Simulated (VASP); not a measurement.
# CH₂IBr: screened Coulomb integrals of an active space by constrained RPA

CH₂IBr, molecule in box, 5 atoms in the cell. PBE, constrained RPA for the effective Coulomb interaction; PAW potentials Br_GW, C_GW, I_GW, H_GW (PBE set).

Room added around the molecule (Å): 8; Target states: HOMO-1 to LUMO+1; Empty bands asked for: 345; Cutoff of the response function (eV): 80.

## Input

INCAR.step1:
```
SYSTEM = H2CIBr
ALGO = Normal
EDIFF = 1E-7
ENCUT = 420
GGA = PE
ISMEAR = -1
LASPH = .TRUE.
LCHARG = .FALSE.
LWAVE = .TRUE.
NELM = 150
PREC = Accurate
SIGMA = 0.02
```

INCAR.step2, as INCAR.step1 but for:
```
- NELM = 150
+ LOPTICS = .TRUE.
+ NBANDS = 355
+ NELM = 40
+ NELMIN = 12
```

INCAR.step3:
```
SYSTEM = H2CIBr
ENCUT = 420
PREC = Accurate
ISMEAR = -1
SIGMA = 0.02
LASPH = .TRUE.
GGA = PE
ALGO = CRPA
NBANDS = 356
ENCUTGW = 80
PRECFOCK = Fast
LOCALIZED_BASIS = BLOCH
LWAVE = .FALSE.
LCHARG = .FALSE.
NCRPA_BANDS = 9 10 11 12
NTARGET_STATES = 9 10 11 12
```

KPOINTS:
```
k-points
0
Gamma
  1 1 1
```

POSCAR:
```
H2CIBr
1.0
   11.2300000000      0.0000000000      0.0000000000
    0.0000000000      9.9200000000      0.0000000000
    0.0000000000      0.0000000000     10.3000000000
Br C I H
1 1 1 2
Direct
    0.3560997400      0.4727217700      0.5326699000
    0.5195191500      0.4901411300      0.4805825300
    0.6439002600      0.4033467700      0.6118252400
    0.5400267100      0.5966532300      0.4736213600
    0.5301959100      0.4392943600      0.3881747600
```

Commands (each step's output is kept before the next begins):
```
cat potpaw_PBE.64/Br_GW/POTCAR potpaw_PBE.64/C_GW/POTCAR potpaw_PBE.64/I_GW/POTCAR potpaw_PBE.64/H_GW/POTCAR > POTCAR
cp INCAR.step1 INCAR
mpirun -np 4 vasp_std > vasp.out
cp INCAR.step2 INCAR
mpirun -np 4 vasp_std > vasp.out
cp INCAR.step3 INCAR
mpirun -np 4 vasp_std > vasp.out
```

## Result

- Screened Coulomb integral, mean over all pairs of target states (eV): 5.90
- Bare Coulomb integral, mean over all pairs (eV): 7.35
- Screened exchange between different states, mean (eV): 0.26
- Bare exchange between different states, mean (eV): 0.40

Target levels:

| Band | Energy (eV) | Occupation |
|---|---|---|
| 9 | -5.94 | 1.00 |
| 10 | -5.91 | 1.00 |
| 11 | -1.93 | 0.00 |
| 12 | -0.59 | 0.00 |

Screened density-density integrals (eV):

| Band | 9 | 10 | 11 | 12 |
|---|---|---|---|---|
| 9 | 7.39 | 6.40 | 5.80 | 5.14 |
| 10 | 6.40 | 6.90 | 5.81 | 5.28 |
| 11 | 5.80 | 5.81 | 6.12 | 5.56 |
| 12 | 5.14 | 5.28 | 5.56 | 6.06 |

Screened exchange integrals (eV):

| Band | 9 | 10 | 11 | 12 |
|---|---|---|---|---|
| 9 | 7.39 | 0.33 | 0.21 | 0.09 |
| 10 | 0.33 | 6.90 | 0.27 | 0.14 |
| 11 | 0.21 | 0.27 | 6.12 | 0.50 |
| 12 | 0.09 | 0.14 | 0.50 | 6.06 |

Bare density-density integrals (eV):

| Band | 9 | 10 | 11 | 12 |
|---|---|---|---|---|
| 9 | 9.85 | 8.30 | 7.14 | 5.85 |
| 10 | 8.30 | 8.94 | 7.08 | 6.08 |
| 11 | 7.14 | 7.08 | 7.86 | 7.07 |
| 12 | 5.85 | 6.08 | 7.07 | 7.89 |

VASP 6.6.1 took 209 s on 4 cores (Intel Xeon Platinum 8488C (Sapphire Rapids)), a shared host.
